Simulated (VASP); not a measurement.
# From one sheet to two: 1T-ZrSe2 monolayer, part 4 of 6

Aim: relax 1T-ZrSe2 monolayer, place its levels against the vacuum, then find how two sheets stack and bind.

VASP 6.6.1, plane waves and PAW; the level of theory is named at each step.

So far. Step 6 (The slab in a field, field 0.1): Energy at zero smearing: -13.77017 eV. Step 7 (With spin-orbit coupling): On this path the gap is indirect, 0.24 eV, with the valence top at Γ and the conduction bottom at M. The least direct gap is 0.92 eV.

**8. A rigid stacking**

This step: optB86b-vdW; plane waves and PAW (Zr_sv, Se) (VASP 6.6.1).

System of this step: bilayer of 1T-ZrSe2 monolayer. The cell holds 6 atoms: 2 Zr and 4 Se. Its edges and angles: a = 3.761 Å, b = 3.761 Å, c = 26.471 Å, α = 90.0°, β = 90.0°, γ = 120.0°. upper sheet same orientation, shifted by (0.00, 0.00). Vacuum lies along c.

Two rigid sheets are set at a typed distance in several high-symmetry stackings, to find where to start. The upper sheet is shifted or turned in the plane and never flipped over.

Contents of INCAR:

```
SYSTEM = ZrSe2
PREC = Normal
ENCUT = 350
EDIFF = 1E-05
NELM = 120
ISMEAR = 0
SIGMA = 0.03
LREAL = .FALSE.
ALGO = Fast
GGA = MK
AGGAC = 0
LUSE_VDW = .TRUE.
PARAM1 = 0.1234
PARAM2 = 1
LASPH = .TRUE.
NBANDS = 30
LORBIT = 11
LWAVE = .FALSE.
LCHARG = .FALSE.
KPAR = 4
IDIPOL = 3
LDIPOL = .TRUE.
DIPOL = 0.5 0.5 0.5
```

Contents of POSCAR:

```
ZrSe2
1.0
    3.7613390248      0.0000000000      0.0000000000
   -1.8806695124      3.2574151477      0.0000000000
    0.0000000000      0.0000000000     26.4711672464
Zr Se
2 4
Direct
    0.0000000000      0.0000000000      0.3812749100
    0.0000000000      0.0000000000      0.6187250900
    0.3333333300      0.6666666700      0.3211040900
    0.6666666700      0.3333333300      0.4414457300
    0.3333333300      0.6666666700      0.5585542700
    0.6666666700      0.3333333300      0.6788959100
```

Contents of KPOINTS:

```
Automatic mesh
0
Gamma
9 9 1
0 0 0
```

PAW data sets: Zr_sv and Se (PBE family, release 64).

Started as:

```sh
> mpirun -np 4 vasp_std
```

The program printed:

```text
[banner, memory and clock lines left out]
running    4 mpi-ranks, on    1 nodes
 distrk:  each k-point on    1 cores,    4 groups
 distr:  one band on    1 cores,    1 groups

 POSCAR found type information on POSCAR ZrSe
 POSCAR found :  2 types and       6 ions
 [... a notice as in an earlier step ...]

 [... a notice as in an earlier step ...]

 LDA part: xc-table for (Slater+PW92), standard interpolation
 POSCAR, INCAR and KPOINTS ok, starting setup
 FFT: planning ... GRIDC
 FFT: planning ... GRID_SOFT
 FFT: planning ... GRID
 WAVECAR not read
 entering main loop
       N       E                     dE             d eps       ncg     rms          rms(c)
DAV:   1     0.333644597668E+03    0.33364E+03   -0.18151E+04   904   0.972E+02
DAV:   2     0.508470520158E+01   -0.32856E+03   -0.32143E+03   992   0.264E+02
DAV:   3    -0.289286493510E+02   -0.34013E+02   -0.33697E+02  1072   0.729E+01
DAV:   4    -0.310771834064E+02   -0.21485E+01   -0.21427E+01  1170   0.165E+01
DAV:   5    -0.311184204907E+02   -0.41237E-01   -0.41228E-01   996   0.204E+00    0.185E+01
RMM:   6    -0.277439028743E+02    0.33745E+01   -0.10954E+01   867   0.125E+01    0.779E+00
RMM:   7    -0.278812006751E+02   -0.13730E+00   -0.44295E+00  1031   0.688E+00    0.256E+00
RMM:   8    -0.278717306760E+02    0.94700E-02   -0.11738E+00   931   0.471E+00    0.173E+00
RMM:   9    -0.278137078970E+02    0.58023E-01   -0.48845E-01  1046   0.308E+00    0.795E-01
RMM:  10    -0.278160593216E+02   -0.23514E-02   -0.11546E-01  1167   0.134E+00    0.401E-01
RMM:  11    -0.278176925461E+02   -0.16332E-02   -0.40158E-02  1223   0.682E-01    0.319E-01
RMM:  12    -0.278175673796E+02    0.12517E-03   -0.19875E-02  1123   0.632E-01    0.199E-01
RMM:  13    -0.278176937679E+02   -0.12639E-03   -0.81473E-03  1135   0.365E-01    0.630E-02
RMM:  14    -0.278180820206E+02   -0.38825E-03   -0.43502E-03  1219   0.201E-01    0.748E-02
RMM:  15    -0.278182342222E+02   -0.15220E-03   -0.16880E-03  1128   0.117E-01    0.109E-01
RMM:  16    -0.278180158781E+02    0.21834E-03   -0.71569E-04  1173   0.130E-01    0.706E-02
RMM:  17    -0.278180913933E+02   -0.75515E-04   -0.64814E-04  1206   0.113E-01    0.948E-02
WARNING in EDDRMM: call to ZHEGV failed, returncode =   8  4     22
RMM:  18    -0.278181793304E+02   -0.87937E-04   -0.18512E-04  1128   0.603E-02    0.102E-01
RMM:  19    -0.278182280644E+02   -0.48734E-04   -0.76282E-05   840   0.325E-02    0.855E-02
RMM:  20    -0.278182360871E+02   -0.80227E-05   -0.17260E-04  1049   0.450E-02    0.548E-02
RMM:  21    -0.278182409365E+02   -0.48493E-05   -0.35132E-05   721   0.237E-02
   1 F= -.27818241E+02 E0= -.27818241E+02  d E =-.343403E-15
```

It took 2.2 min on 4 MPI ranks of Intel Xeon Platinum 8259CL at 2.50GHz (Skylake/Cascade Lake), shared host; peak memory 1.8 GiB.

OUTCAR, selected parts (step 8):

```text
   k-points           NKPTS =     12   k-points in BZ     NKDIM =     12   number of bands    NBANDS=     30

   ENCUT  =  350.0 eV  25.72 Ry    5.07 a.u.   5.74  5.74 40.38*2*pi/ulx,y,z

   NELECT =      48.0000    total number of electrons

 E-fermi :  -0.7959

 k-point     1 :       0.0000    0.0000    0.0000
  band No.  band energies     occupation
    ...
     20      -1.6809      2.00000
     21      -1.0583      2.00000
     22      -1.0583      2.00000
     23      -0.9761      2.00000
     24      -0.9761      2.00000
     25       0.0796      0.00000
     26       0.0796      0.00000
     27       0.0919      0.00000
     28       0.0919      0.00000
     29       0.5380      0.00000
    ...

Total vdW correction in eV:      7.8133718

  Total        0.0544325      0.0544325     -0.2955829      0.0000000      0.0000000      0.0000000
  in kB        0.2688937      0.2688937     -1.4601627      0.0000000      0.0000000      0.0000000
  external PRESSURE =      -0.3074585 kB  Pullay stress =       0.0000000 kB

 POSITION                                       TOTAL-FORCE (eV/Angst)
 -----------------------------------------------------------------------------------
      0.00000      0.00000     10.09279        -0.000000      0.000000      0.002585
      0.00000      0.00000     16.37838        -0.000000     -0.000000     -0.002585
     -0.00000      2.17161      8.50000        -0.000000     -0.000000     -0.020433
      1.88067      1.08581     11.68558         0.000000     -0.000000      0.072748
     -0.00000      2.17161     14.78558         0.000000      0.000000     -0.072748
      1.88067      1.08581     17.97117        -0.000000      0.000000      0.020433
 -----------------------------------------------------------------------------------
    total drift:                                0.000000     -0.000000      0.000000

  FREE ENERGIE OF THE ION-ELECTRON SYSTEM (eV)
  ---------------------------------------------------
  free  energy   TOTEN  =       -27.8182409365 eV

  energy  without entropy=      -27.8182409365  energy(sigma->0) =      -27.81824094

Total vdW correction in eV:      7.8130567

 vacuum level on the upper side and lower side of the slab         3.891         3.891

[... 3 parts as in an earlier step ...]

[... 13 further parts left out ...]
```

Numbers from this step:

```
electronic cycles              : 21
electrons                      : 48
free energy (TOTEN)            : -27.82 eV
Fermi energy                   : -0.7959 eV
gap on the k-mesh              : 0.3416 eV
least direct gap on the k-mesh : 1.056 eV
```

Force by atom:

| atom | x (eV/Å) | y (eV/Å) | z (eV/Å) | size |
| --- | --- | --- | --- | --- |
| Zr1 | 0.0000 | 0.0000 | 0.0026 | 0.0026 |
| Zr2 | 0.0000 | 0.0000 | -0.0026 | 0.0026 |
| Se3 | 0.0000 | 0.0000 | -0.0204 | 0.0204 |
| Se4 | 0.0000 | 0.0000 | 0.0727 | 0.0727 |
| Se5 | 0.0000 | 0.0000 | -0.0727 | 0.0727 |
| Se6 | 0.0000 | 0.0000 | 0.0204 | 0.0204 |

Energy at zero smearing: -27.81824 eV.

**9. A rigid stacking**

INCAR is that of step 8.

Contents of POSCAR:

```
ZrSe2
1.0
    3.7613390248      0.0000000000      0.0000000000
   -1.8806695124      3.2574151477      0.0000000000
    0.0000000000      0.0000000000     26.4711672464
Zr Se
2 4
Direct
    0.0000000000      0.0000000000      0.3812749100
    0.3333333300      0.6666666700      0.6187250900
    0.3333333300      0.6666666700      0.3211040900
    0.6666666700      0.3333333300      0.4414457300
    0.6666666700      0.3333333300      0.5585542700
    0.0000000000      1.0000000000      0.6788959100
```

KPOINTS is that of step 8.

Started as:

```sh
> mpirun -np 4 vasp_std
```

The program printed:

```text
[... set-up lines as in an earlier step ...]
 entering main loop
       N       E                     dE             d eps       ncg     rms          rms(c)
DAV:   1     0.341347877503E+03    0.34135E+03   -0.18045E+04   880   0.973E+02
DAV:   2     0.584568736586E+01   -0.33550E+03   -0.32673E+03   948   0.268E+02
DAV:   3    -0.287598600191E+02   -0.34606E+02   -0.34301E+02  1082   0.742E+01
DAV:   4    -0.308665403006E+02   -0.21067E+01   -0.21004E+01  1152   0.164E+01
[...]
RMM:  26    -0.276570265368E+02   -0.28801E-04   -0.16721E-04  1014   0.504E-02    0.288E-02
RMM:  27    -0.276570683961E+02   -0.41859E-04   -0.93762E-05   882   0.427E-02    0.140E-02
RMM:  28    -0.276570711883E+02   -0.27923E-05   -0.13339E-05   531   0.196E-02
   1 F= -.27657071E+02 E0= -.27657071E+02  d E =-.550302E-11
```

Run time: 3 min. Hardware: 4 MPI ranks; peak memory 1.8 GiB; 12 min of CPU time.

Parts of OUTCAR (step 9):

```text
  Total       -0.0410602     -0.0410602      1.2331026     -0.0000000     -0.0000000     -0.0000000
  in kB       -0.2028350     -0.2028350      6.0914560     -0.0000000     -0.0000000     -0.0000000
  external PRESSURE =       1.8952620 kB  Pullay stress =       0.0000000 kB

 POSITION                                       TOTAL-FORCE (eV/Angst)
 -----------------------------------------------------------------------------------
      0.00000      0.00000     10.09279         0.000000     -0.000000      0.010700
     -0.00000      2.17161     16.37838        -0.000000      0.000000     -0.010700
     -0.00000      2.17161      8.50000        -0.000000     -0.000000     -0.036319
      1.88067      1.08581     11.68558        -0.000000     -0.000000     -0.376996
      1.88067      1.08581     14.78558         0.000000      0.000000      0.376996
      0.00000      0.00000     17.97117         0.000000      0.000000      0.036319
 -----------------------------------------------------------------------------------
    total drift:                                0.000026     -0.000015     -0.000008

  FREE ENERGIE OF THE ION-ELECTRON SYSTEM (eV)
  ---------------------------------------------------
  free  energy   TOTEN  =       -27.6570711883 eV

  energy  without entropy=      -27.6570711883  energy(sigma->0) =      -27.65707119

[... 2 parts as in an earlier step ...]

[... 1 further part left out ...]
[key lines of the parts left out:]
E-fermi :  -0.8238
```

Energy at zero smearing: -27.65707 eV.

**10. A rigid stacking**

INCAR is that of step 9.

Contents of POSCAR:

```
ZrSe2
1.0
    3.7613390248      0.0000000000      0.0000000000
   -1.8806695124      3.2574151477      0.0000000000
    0.0000000000      0.0000000000     26.4711672464
Zr Se
2 4
Direct
    0.0000000000      0.0000000000      0.3812749100
    0.6666666700      0.3333333300      0.6187250900
    0.3333333300      0.6666666700      0.3211040900
    0.6666666700      0.3333333300      0.4414457300
    1.0000000000      0.0000000000      0.5585542700
    0.3333333300      0.6666666700      0.6788959100
```

KPOINTS is that of step 9.

Started as:

```sh
> mpirun -np 4 vasp_std
```

The program printed:

```text
[... set-up lines as in an earlier step ...]
 entering main loop
       N       E                     dE             d eps       ncg     rms          rms(c)
DAV:   1     0.343311943466E+03    0.34331E+03   -0.18056E+04   880   0.972E+02
DAV:   2     0.607149787546E+01   -0.33724E+03   -0.32945E+03   960   0.266E+02
DAV:   3    -0.288630594134E+02   -0.34935E+02   -0.34555E+02  1060   0.739E+01
DAV:   4    -0.310580786490E+02   -0.21950E+01   -0.21883E+01  1162   0.165E+01
[...]
RMM:  18    -0.277827610501E+02   -0.12588E-03   -0.49545E-04  1191   0.950E-02    0.101E-01
RMM:  19    -0.277828429983E+02   -0.81948E-04   -0.10521E-04   988   0.517E-02    0.107E-01
RMM:  20    -0.277828755847E+02   -0.32586E-04   -0.57675E-05   794   0.414E-02    0.116E-01
WARNING in EDDRMM: call to ZHEGV failed, returncode =   6  3     10
RMM:  21    -0.277828141446E+02    0.61440E-04   -0.52633E-05   869   0.309E-02    0.104E-01
RMM:  22    -0.277827863862E+02    0.27758E-04   -0.10831E-04  1014   0.334E-02    0.805E-02
RMM:  23    -0.277827841168E+02    0.22694E-05   -0.60103E-06   539   0.165E-02
   1 F= -.27782784E+02 E0= -.27782784E+02  d E =-.211653E-11
```

Elapsed: 2.1 min, on 4 MPI ranks; peak memory 1.8 GiB.

Parts of OUTCAR (step 10):

```text
  Total        0.1280380      0.1280380     -0.0383172     -0.0000000      0.0000000      0.0000000
  in kB        0.6325002      0.6325002     -0.1892845     -0.0000000      0.0000000      0.0000000
  external PRESSURE =       0.3585720 kB  Pullay stress =       0.0000000 kB

 POSITION                                       TOTAL-FORCE (eV/Angst)
 -----------------------------------------------------------------------------------
      0.00000      0.00000     10.09279         0.000000     -0.000000     -0.020664
      1.88067      1.08581     16.37838        -0.000000      0.000000      0.020664
     -0.00000      2.17161      8.50000        -0.000000     -0.000000     -0.015790
      1.88067      1.08581     11.68558        -0.000000     -0.000000      0.005250
      0.00000      0.00000     14.78558         0.000000     -0.000000     -0.005250
     -0.00000      2.17161     17.97117         0.000000      0.000000      0.015790
 -----------------------------------------------------------------------------------
    total drift:                               -0.000027      0.000015      0.000008

  FREE ENERGIE OF THE ION-ELECTRON SYSTEM (eV)
  ---------------------------------------------------
  free  energy   TOTEN  =       -27.7827841168 eV

  energy  without entropy=      -27.7827841168  energy(sigma->0) =      -27.78278412

[... 2 parts as in an earlier step ...]

[... 1 further part left out ...]
[key lines of the parts left out:]
E-fermi :  -0.8263
```

Energy at zero smearing: -27.78278 eV.

**11. A rigid stacking**

INCAR is that of step 10.

Contents of POSCAR:

```
ZrSe2
1.0
    3.7613390248      0.0000000000      0.0000000000
   -1.8806695124      3.2574151477      0.0000000000
    0.0000000000      0.0000000000     26.4711672464
Zr Se
2 4
Direct
    0.0000000000      0.0000000000      0.3812749100
    0.0000000000      0.0000000000      0.6187250900
    0.3333333300      0.6666666700      0.3211040900
    0.6666666700      0.3333333300      0.4414457300
    0.6666666700      0.3333333300      0.5585542700
    0.3333333300      0.6666666700      0.6788959100
```

KPOINTS is that of step 10.

Started as:

```sh
> mpirun -np 4 vasp_std
```

The program printed:

```text
[... set-up lines as in an earlier step ...]
 entering main loop
       N       E                     dE             d eps       ncg     rms          rms(c)
DAV:   1     0.333646930158E+03    0.33365E+03   -0.18174E+04   880   0.972E+02
DAV:   2     0.506774964350E+01   -0.32858E+03   -0.32117E+03   960   0.265E+02
DAV:   3    -0.286751792206E+02   -0.33743E+02   -0.33180E+02  1082   0.728E+01
DAV:   4    -0.308691956581E+02   -0.21940E+01   -0.21881E+01  1184   0.165E+01
[...]
RMM:  21    -0.276582935186E+02   -0.93850E-04   -0.11275E-04  1013   0.365E-02    0.271E-01
RMM:  22    -0.276581999141E+02    0.93604E-04   -0.54450E-05   901   0.311E-02    0.253E-01
RMM:  23    -0.276581941168E+02    0.57973E-05   -0.95254E-06   599   0.173E-02
   1 F= -.27658194E+02 E0= -.27658194E+02  d E =-.605181E-08
```

The job ended after 2.2 min (4 MPI ranks; peak memory 1.8 GiB; 8.7 min of CPU time).

Parts of OUTCAR (step 11):

```text
  Total       -0.1267748     -0.1267748      1.4525593      0.0000000      0.0000000      0.0000000
  in kB       -0.6262604     -0.6262604      7.1755593      0.0000000      0.0000000      0.0000000
  external PRESSURE =       1.9743462 kB  Pullay stress =       0.0000000 kB

 POSITION                                       TOTAL-FORCE (eV/Angst)
 -----------------------------------------------------------------------------------
      0.00000      0.00000     10.09279        -0.000000     -0.000000      0.014770
      0.00000      0.00000     16.37838        -0.000000     -0.000000     -0.014770
     -0.00000      2.17161      8.50000         0.000000     -0.000000     -0.027064
      1.88067      1.08581     11.68558         0.000000     -0.000000     -0.386148
      1.88067      1.08581     14.78558         0.000000     -0.000000      0.386148
     -0.00000      2.17161     17.97117         0.000000      0.000000      0.027064
 -----------------------------------------------------------------------------------
    total drift:                                0.000001     -0.000000     -0.000000

  FREE ENERGIE OF THE ION-ELECTRON SYSTEM (eV)
  ---------------------------------------------------
  free  energy   TOTEN  =       -27.6581941168 eV

  energy  without entropy=      -27.6581941108  energy(sigma->0) =      -27.65819411

[... 2 parts as in an earlier step ...]

[... 1 further part left out ...]
[key lines of the parts left out:]
E-fermi :  -0.8469
```

Energy at zero smearing: -27.65819 eV.

**12. A rigid stacking**

INCAR is that of step 11.

Contents of POSCAR:

```
ZrSe2
1.0
    3.7613390248      0.0000000000      0.0000000000
   -1.8806695124      3.2574151477      0.0000000000
    0.0000000000      0.0000000000     26.4711672464
Zr Se
2 4
Direct
    0.0000000000      0.0000000000      0.3812749100
    0.3333333300      0.6666666700      0.6187250900
    0.3333333300      0.6666666700      0.3211040900
    0.6666666700      0.3333333300      0.4414457300
    0.0000000000      1.0000000000      0.5585542700
    0.6666666700      0.3333333300      0.6788959100
```

KPOINTS is that of step 11.

Started as:

```sh
> mpirun -np 4 vasp_std
```

The program printed:

```text
[... set-up lines as in an earlier step ...]
 entering main loop
       N       E                     dE             d eps       ncg     rms          rms(c)
DAV:   1     0.346442046376E+03    0.34644E+03   -0.17980E+04   872   0.973E+02
DAV:   2     0.587177668636E+01   -0.34057E+03   -0.33389E+03   962   0.268E+02
DAV:   3    -0.288447297908E+02   -0.34717E+02   -0.34416E+02  1072   0.748E+01
DAV:   4    -0.310593799615E+02   -0.22147E+01   -0.22091E+01  1178   0.169E+01
[...]
RMM:  22    -0.277998778723E+02   -0.30081E-04   -0.65603E-05   920   0.449E-02    0.976E-02
RMM:  23    -0.277999237767E+02   -0.45904E-04   -0.11625E-04  1017   0.603E-02    0.508E-02
RMM:  24    -0.277999325340E+02   -0.87573E-05   -0.40542E-05   659   0.347E-02
   1 F= -.27799933E+02 E0= -.27799933E+02  d E =-.110708E-14
```

It took 2.2 min on 4 MPI ranks; peak memory 1.8 GiB.

OUTCAR, selected parts (step 12):

```text
  Total        0.0822799      0.0822799     -0.1857896      0.0000000     -0.0000000      0.0000000
  in kB        0.4064582      0.4064582     -0.9177898      0.0000000     -0.0000000      0.0000000
  external PRESSURE =      -0.0349578 kB  Pullay stress =       0.0000000 kB

 POSITION                                       TOTAL-FORCE (eV/Angst)
 -----------------------------------------------------------------------------------
      0.00000      0.00000     10.09279        -0.000000      0.000000     -0.020079
     -0.00000      2.17161     16.37838         0.000000     -0.000000      0.003423
     -0.00000      2.17161      8.50000        -0.000000      0.000000     -0.011505
      1.88067      1.08581     11.68558        -0.000000      0.000000      0.042218
      0.00000      0.00000     14.78558        -0.000000      0.000000     -0.034008
      1.88067      1.08581     17.97117        -0.000000     -0.000000      0.019953
 -----------------------------------------------------------------------------------
    total drift:                                0.000027     -0.000012     -0.001640

  FREE ENERGIE OF THE ION-ELECTRON SYSTEM (eV)
  ---------------------------------------------------
  free  energy   TOTEN  =       -27.7999325340 eV

  energy  without entropy=      -27.7999325340  energy(sigma->0) =      -27.79993253

[... 2 parts as in an earlier step ...]

[... 1 further part left out ...]
[key lines of the parts left out:]
E-fermi :  -0.8047
```

Energy at zero smearing: -27.79993 eV.

[end of part 4 of 6]

[Lines on the potential files, build, host, timing and source positions are cut from VASP's logs without a mark.]

[Logs are printed without paths, hosts, clocks, repeated set-up lines and the standing remarks that a program may print on its own settings, such as how far it seeks lower states.]

[Hosts, paths, dates, database ids (printed as entryN), source tags and the programs' standing remarks are cut or masked in the printed files.]

[Runs that stopped without an error message from VASP are left out.]

[In band tables of VASP the shares of atoms and orbitals are scaled to a sum of 1 inside the atoms' spheres.]
